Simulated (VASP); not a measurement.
# Li (Im-3m) in VASP: further runs, part 2 of 2

VASP 6.6.1. Earlier steps stand in the parts before.

**4. Single point, r2SCAN**

The input, POSCAR:

```
Li
1.0
   -1.7379403969      1.7379403969      1.7379403969
    1.7379403969     -1.7379403969      1.7379403969
    1.7379403969      1.7379403969     -1.7379403969
Li
1
Direct
    0.0000000000      0.0000000000      0.0000000000
```

The input, INCAR.step1:

```
PREC = Accurate
ENCUT = 520
ISMEAR = 1
SIGMA = 0.03
LREAL = F
LASPH = T
NELM = 100
NBANDS = 8
GGA = PE
ALGO = Normal
EDIFF = 1E-4
LWAVE = T
LCHARG = F
```

The input, INCAR.step2:

```
PREC = Accurate
ENCUT = 520
EDIFF = 1E-6
ISMEAR = 1
SIGMA = 0.03
LREAL = F
LASPH = T
NELM = 100
ALGO = Normal
ISIF = 2
LWAVE = F
LCHARG = T
METAGGA = R2SCAN
LMIXTAU = T
LELF = T
LVHAR = T
NBANDS = 8
ISTART = 1
```

The input, KPOINTS:

```
Automatic mesh
0
Gamma
  13 13 13
```

Potentials or basis: VASP PAW PBE potentials, release 64 (Li_sv).

Command:

```bash
$ cat potpaw_PBE.64/Li_sv/POTCAR > POTCAR
$ cp INCAR.step1 INCAR
$ mpirun -np 1 vasp_std > vasp.out
$ cp INCAR.step2 INCAR
$ mpirun -np 1 vasp_std > vasp.out
```

OUTCAR:

```text
PREC = Accurate
   ENCUT = 520
   EDIFF = 1E-6
   ISMEAR = 1
   LREAL = F
   LASPH = T
   NELM = 100
   ISIF = 2
   METAGGA = R2SCAN
   ISTART = 1

 ion  position               nearest neighbor table
   1  0.000  0.000  0.000-

  LATTYP: Found a body centered cubic cell.
 ALAT       =     3.4758807938

  Lattice vectors:

 A1 = (  -1.7379403969,   1.7379403969,   1.7379403969)
 A2 = (   1.7379403969,  -1.7379403969,   1.7379403969)
[... 442 lines left out ...]
      6      18.8661      0.00000
      7      19.5990      0.00000
      8      22.6089      0.00000

 [... further k-points ...]

------------------------ aborting loop because EDIFF is reached ----------------------------------------

  FORCE on cell =-STRESS in cart. coord.  units (eV):
  Direction    XX          YY          ZZ          XY          YZ          ZX
  --------------------------------------------------------------------------------------
  -------------------------------------------------------------------------------------
  Total       -0.0279458     -0.0279458     -0.0279458      0.0000000     -0.0000000      0.0000000
  in kB       -2.1323683     -2.1323683     -2.1323683      0.0000000     -0.0000000      0.0000000
  external PRESSURE =      -2.1323683 kB  Pullay stress =       0.0000000 kB

 VOLUME and BASIS-vectors are now :
 -----------------------------------------------------------------------------
  energy-cutoff  :      520.00
  volume of cell :       21.00
      direct lattice vectors                 reciprocal lattice vectors
    -1.737940397  1.737940397  1.737940397     0.000000000  0.287696863  0.287696863
     1.737940397 -1.737940397  1.737940397     0.287696863  0.000000000  0.287696863
     1.737940397  1.737940397 -1.737940397     0.287696863  0.287696863  0.000000000

 POSITION                                       TOTAL-FORCE (eV/Angst)
 -----------------------------------------------------------------------------------
      0.00000      0.00000      0.00000         0.000000     -0.000000      0.000000
 -----------------------------------------------------------------------------------
    total drift:                                0.000000      0.000000      0.000000

  FREE ENERGIE OF THE ION-ELECTRON SYSTEM (eV)
  ---------------------------------------------------
  free  energy   TOTEN  =        -2.3823922254 eV

  energy  without entropy=       -2.3823698264  energy(sigma->0) =       -2.38238476
```

It took 22 s on 1 thread of Intel Xeon 6975P-C (Granite Rapids), shared host; peak memory 0.13 GiB.

What came out:

```
Free energy            : -2.3824 eV
Band gap on the k mesh : none (metal or under the smearing width)
```

Caveat: the cutoff is under 1.25 times the usual one of these potentials, so pressure, stress and relaxed cells hold a basis-set (Pulay) error; the PAW data sets were made with another functional, which shifts forces and pressure a little.

**5. Single point, r2SCAN**

POSCAR is that of step 4.

The input, INCAR.step1:

```
SYSTEM = Li
ALGO     = Normal         ! electronic algorithm
EDIFF    = 1E-4           ! SCF threshold, eV
ENCUT    = 520            ! plane-wave cutoff, eV
GGA      = PE             ! functional
ISMEAR   = 1              ! smearing method
LASPH    = .TRUE.         ! aspherical terms in the spheres
LCHARG   = .FALSE.        ! write CHGCAR
LREAL    = .FALSE.        ! projectors in reciprocal space
LWAVE    = .TRUE.         ! write WAVECAR
NBANDS   = 8              ! bands
NELM     = 60             ! most SCF steps
PREC     = Accurate       ! precision mode
SIGMA    = 0.1            ! smearing width, eV
```

The input, INCAR.step2:

```
SYSTEM = Li
ALGO     = Normal         ! electronic algorithm
EDIFF    = 1E-6           ! SCF threshold, eV
ENCUT    = 520            ! plane-wave cutoff, eV
ISIF     = 2              ! what is computed and relaxed
ISMEAR   = 1              ! smearing method
ISTART   = 1            
LASPH    = .TRUE.         ! aspherical terms in the spheres
LCHARG   = .FALSE.        ! write CHGCAR
LMIXTAU  = .TRUE.       
LREAL    = .FALSE.        ! projectors in reciprocal space
LWAVE    = .FALSE.        ! write WAVECAR
METAGGA  = R2SCAN         ! meta-GGA
NBANDS   = 8              ! bands
NELM     = 60             ! most SCF steps
PREC     = Accurate       ! precision mode
SIGMA    = 0.1            ! smearing width, eV
```

The input, KPOINTS:

```
k-points
0
G
  13 13 13
  0 0 0
```

Potentials or basis: VASP PAW PBE potentials, release 64 (Li_sv).

Command:

```bash
$ cat potpaw_PBE.64/Li_sv/POTCAR > POTCAR
$ cp INCAR.step1 INCAR
$ mpirun -np 1 vasp_std > vasp.out
$ cp INCAR.step2 INCAR
$ mpirun -np 1 vasp_std > vasp.out
```

OUTCAR:

```text
SYSTEM = Li
   EDIFF = 1E-6
   ENCUT = 520
   ISIF = 2
   ISMEAR = 1
   ISTART = 1
   LASPH = .TRUE.
   LREAL = .FALSE.
   METAGGA = R2SCAN
   NELM = 60
   PREC = Accurate

 ion  position               nearest neighbor table
   1  0.000  0.000  0.000-

  LATTYP: Found a body centered cubic cell.
 ALAT       =     3.4758807938

  Lattice vectors:

 A1 = (  -1.7379403969,   1.7379403969,   1.7379403969)
 A2 = (   1.7379403969,  -1.7379403969,   1.7379403969)
 A3 = (   1.7379403969,   1.7379403969,  -1.7379403969)

Analysis of symmetry for initial positions (statically):
=====================================================================
 Subroutine PRICEL returns:
 Original cell was already a primitive cell.

 Routine SETGRP: Setting up the symmetry group for a
 body centered cubic supercell.

 Subroutine GETGRP returns: Found 48 space group operations
 (whereof 48 operations were pure point group operations)
 out of a pool of 48 trial point group operations.

The static configuration has the point symmetry O_h .

Analysis of symmetry for dynamics (positions and initial velocities):
=====================================================================
 Subroutine PRICEL returns:
 Original cell was already a primitive cell.

 Routine SETGRP: Setting up the symmetry group for a
 body centered cubic supercell.

 Subroutine GETGRP returns: Found 48 space group operations
 (whereof 48 operations were pure point group operations)
 out of a pool of 48 trial point group operations.

The dynamic configuration has the point symmetry O_h .

 Subroutine INISYM returns: Found 48 space group operations
 (whereof 48 operations are pure point group operations),
 and found     1 'primitive' translations

----------------------------------------------------------------------------------------
[... 111 lines left out ...]
     AMIX_MAG =   1.60;   BMIX_MAG =  1.00
  volume/ion in A,a.u.               =      21.00       141.70
  Fermi-wavevector in a.u.,A,eV,Ry     =   0.855842  1.617307  9.965804  0.732466
  Thomas-Fermi vector in A             =   1.972653
   LORBIT       =      0    0 simple, 1 ext, 2 COOP (PROOUT), +10 PAW based schemes
   METAGGA = R2SCAN    functional components
   LHFCALC =     F    Hartree Fock is set to
   AEXX    =    0.0000 exact exchange contribution
   IVDW    =     0    specifies the selected vdW correction
   LEPSILON=     F    determine dielectric tensor
   LRPA    =     F    only Hartree local field effects (RPA)
 non-spin polarized calculation
 Methfessel and Paxton  Order N= 1 SIGMA  =   0.10
  energy-cutoff  :      520.00
  volume of cell :       21.00
 maximum number of plane-waves:       577
   NGX = 11   NGY = 11   NGZ = 11

 number of electron       2.9999991 magnetization

 Free energy of the ion-electron system (eV)
  ---------------------------------------------------
  ext. energy  EPLUGINS =         0.00000000
  ---------------------------------------------------
  free energy    TOTEN  =        -2.38248802 eV

  energy without entropy =       -2.38239275  energy(sigma->0) =       -2.38245627

 E-fermi :   0.6113     XC(G=0):  -7.3562

 val. band max:        0.5725477503   @ k =  -0.3846   0.4615   0.0769
 cond. band min:       0.6337132610   @ k =   0.4615   0.0000   0.0000
 fundamental gap:      0.0611655106
 Fermi energy:         0.6112741964

 k-point     1 :       0.0000    0.0000    0.0000
  band No.  band energies     occupation
      1     -47.6148      2.00000
      2      -3.2669      2.00000
      3      16.4784      0.00000
      4      16.4799      0.00000
      5      16.4799      0.00000
      6      20.6321      0.00000
      7      20.6324      0.00000
      8      20.6324      0.00000
[... 243 lines left out ...]
 k-point    24 :       0.2308    0.0769    0.0769
  band No.  band energies     occupation
      1     -47.6019      2.00000
      2      -1.1109      2.00000
      3       8.0074      0.00000
      4      11.1549      0.00000
      5      11.8703      0.00000
      6      18.8664      0.00000
      7      19.5999      0.00000
      8      22.6091      0.00000

 [... further k-points ...]

------------------------ aborting loop because EDIFF is reached ----------------------------------------

  FORCE on cell =-STRESS in cart. coord.  units (eV):
  Direction    XX          YY          ZZ          XY          YZ          ZX
  --------------------------------------------------------------------------------------
  -------------------------------------------------------------------------------------
  Total       -0.0277930     -0.0277930     -0.0277930      0.0000000      0.0000000      0.0000000
  in kB       -2.1207138     -2.1207138     -2.1207138      0.0000000      0.0000000      0.0000000
  external PRESSURE =      -2.1207138 kB  Pullay stress =       0.0000000 kB

 VOLUME and BASIS-vectors are now :
 -----------------------------------------------------------------------------
  energy-cutoff  :      520.00
  volume of cell :       21.00
      direct lattice vectors                 reciprocal lattice vectors
    -1.737940397  1.737940397  1.737940397     0.000000000  0.287696863  0.287696863
     1.737940397 -1.737940397  1.737940397     0.287696863  0.000000000  0.287696863
     1.737940397  1.737940397 -1.737940397     0.287696863  0.287696863  0.000000000

 POSITION                                       TOTAL-FORCE (eV/Angst)
 -----------------------------------------------------------------------------------
      0.00000      0.00000      0.00000         0.000000     -0.000000     -0.000000
 -----------------------------------------------------------------------------------
    total drift:                               -0.000000      0.000000     -0.000000

  FREE ENERGIE OF THE ION-ELECTRON SYSTEM (eV)
  ---------------------------------------------------
  free  energy   TOTEN  =        -2.3824880233 eV

  energy  without entropy=       -2.3823927535  energy(sigma->0) =       -2.38245627
```

OSZICAR.step1:

```text
N       E                     dE             d eps       ncg     rms          rms(c)
DAV:   1    -0.558115427805E-01   -0.55812E-01   -0.70280E+02  1360   0.261E+02
DAV:   2    -0.187602569709E+01   -0.18202E+01   -0.17497E+01  1920   0.344E+01
DAV:   3    -0.190595457018E+01   -0.29929E-01   -0.29918E-01  1600   0.344E+00
DAV:   4    -0.190628330696E+01   -0.32874E-03   -0.32874E-03  1992   0.308E-01
DAV:   5    -0.190628387512E+01   -0.56816E-06   -0.56811E-06  1640   0.118E-02    0.234E-01
DAV:   6    -0.190513825053E+01    0.11456E-02   -0.28534E-04  2160   0.675E-02    0.133E-01
DAV:   7    -0.190457892839E+01    0.55932E-03   -0.66744E-04  2120   0.102E-01    0.273E-02
DAV:   8    -0.190457832438E+01    0.60401E-06   -0.58373E-06   768   0.190E-02
   1 F= -.19045783E+01 E0= -.19045756E+01  d E =-.807376E-05
```

Wall time 22 s (1 thread of Intel Xeon 6975P-C (Granite Rapids), shared host); peak memory 0.13 GiB.

What came out:

| Quantity | Value |
| --- | --- |
| Free energy | -2.3825 eV |
| Band gap on the k mesh | none (metal or under the smearing width) |

Caveat: the cutoff is under 1.25 times the usual one of these potentials, so pressure, stress and relaxed cells hold a basis-set (Pulay) error; the PAW data sets were made with another functional, which shifts forces and pressure a little.

**6. Summary**

```csv
smearing,gap on the mesh (eV)
gaussian 1 eV,none
methfessel-paxton 0.01 eV,none
methfessel-paxton 0.03 eV,none
methfessel-paxton 0.1 eV,none
```

Alike in all rows: task single point; level r2SCAN; potentials or basis VASP PAW PBE potentials, release 64 (Li_sv); no spin polarisation; cell as given; k mesh 13 × 13 × 13; cutoff (eV) 520.

Every run on the cell as given and a fine mesh finds a metal.

Caveats: the cutoff is under 1.25 times the usual one of these potentials, so pressure, stress and relaxed cells hold a basis-set (Pulay) error; the PAW data sets were made with another functional, which shifts forces and pressure a little.

Absolute energies hang on the potentials; compare differences alone.
